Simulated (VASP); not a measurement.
VASP runs on Ni3Sn (space group Pm-3m) share one base input (PBEsol GGA, plane waves, VASP's PBE PAW potentials (set 64)) and change the settings named in each case.

**POSCAR**
```
Ni3Sn
3.689560
  1.0000000000   0.0000000000   0.0000000000
  0.0000000000   1.0000000000   0.0000000000
  0.0000000000   0.0000000000   1.0000000000
Ni Sn
3 1
Direct
  0.0000000000   0.5000000000   0.5000000000
  0.5000000000   0.0000000000   0.5000000000
  0.5000000000   0.5000000000   0.0000000000
  0.0000000000   0.0000000000   0.0000000000
```

**INCAR**
```
SYSTEM = Ni3Sn
PREC = Accurate; ENCUT = 550; LREAL = .FALSE.
LASPH = .TRUE.
EDIFF = 1E-7; NELM = 100; ALGO = Normal
LMAXMIX = 4
ISMEAR = 1; SIGMA = 0.1
GGA = PS
ISIF = 2
LWAVE = .FALSE.; LCHARG = .FALSE.
```

KPOINTS:
```
Automatic mesh
0
Gamma
7 7 7
```

POTCAR, in this order: Ni Sn_d (PBE.64 set). Program: vasp_std.

```tsv
change	E (eV/atom)	P (GPa)	−TS (eV)	electronic steps
base run	-5.8956	-1.81	0.0026	15
NBANDS = 23, NEDOS = 601	-5.8940	-1.73	0.0021	16
NBANDS = 24, NEDOS = 601	-5.8956	-1.80	0.0026	15
NBANDS = 26, NEDOS = 601	-5.8956	-1.81	0.0026	15
NBANDS = 30, NEDOS = 601	-5.8956	-1.80	0.0026	15
NBANDS = 38, NEDOS = 601	-5.8956	-1.79	0.0026	15
NBANDS = 54, NEDOS = 601	-5.8956	-1.79	0.0026	14
NBANDS = 86, NEDOS = 601	-5.8956	-1.80	0.0026	14
NBANDS = 150, NEDOS = 601	-5.8956	-1.79	0.0026	14
```

The structure comes from a computed database's Ni3Sn entry (Pm-3m); how it stands against other phases isn't given here. The cell was not relaxed at this level. The run is not spin-polarised, so no magnetic state was tried.
